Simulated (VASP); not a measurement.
```yaml
crystal:
  lattice:
    - [2.02346, -3.50473, 0.00000]
    - [2.02346, 3.50473, 0.00000]
    - [0.00000, 0.00000, 5.11519]
  atoms:
    - { symbol: Te, position: [0.33333, 0.66667, 0.26283] }
    - { symbol: Te, position: [0.66667, 0.33333, 0.73717] }
    - { symbol: Pt, position: [0.00000, 0.00000, 0.00000] }
```

Level of theory: PBEsol GGA, VASP's PBE PAW potentials (set 64) (plane waves; VASP). Run with 480 eV cut-off, 14×14×10 Γ-centred mesh, first-order Methfessel-Paxton smearing of 0.10 eV, potentials Te Pt.

Each row applies one change to this cell, which was relaxed at other settings and keeps the small stress of the first row; at a fixed cut-off the stress holds a Pulay part, so it need not integrate to ΔE exactly. Stress is in GPa, positive when the cell is compressed.

```csv
change,ΔE (meV/atom),σxx,σyy,σzz,"largest shear component, with its sign (GPa)"
none,0.0,-0.08,-0.08,0.10,0.00
isotropic strain of +0.5 % with the ions relaxed,1.2,-1.32,-1.32,-0.58,0.00
isotropic strain of -0.5 % with the ions relaxed,1.4,1.33,1.33,0.98,0.00
isotropic strain of +1.0 % with the ions relaxed,4.7,-2.44,-2.44,-1.12,0.00
isotropic strain of -1.0 % with the ions relaxed,5.6,2.80,2.80,1.92,0.00
isotropic strain of +1.5 % with the ions relaxed,10.4,-3.52,-3.52,-1.63,0.00
isotropic strain of -1.5 % with the ions relaxed,12.7,4.41,4.41,2.99,0.00
isotropic strain of +2.0 % with the ions relaxed,18.0,-4.50,-4.50,-2.03,0.00
isotropic strain of -2.0 % with the ions relaxed,23.1,6.17,6.17,4.21,0.00
isotropic strain of +2.5 % with the ions relaxed,27.6,-5.44,-5.44,-2.41,0.00
isotropic strain of -2.5 % with the ions relaxed,36.9,8.07,8.07,5.55,0.00
isotropic strain of +3.0 % with the ions relaxed,39.0,-6.29,-6.29,-2.73,0.00
isotropic strain of -3.0 % with the ions relaxed,54.4,10.10,10.10,7.03,0.00
```

Failed runs are left out, and for metals the shear rows, which the mesh's noise covers.

The compound is PtTe2 in the 1T layered structure.
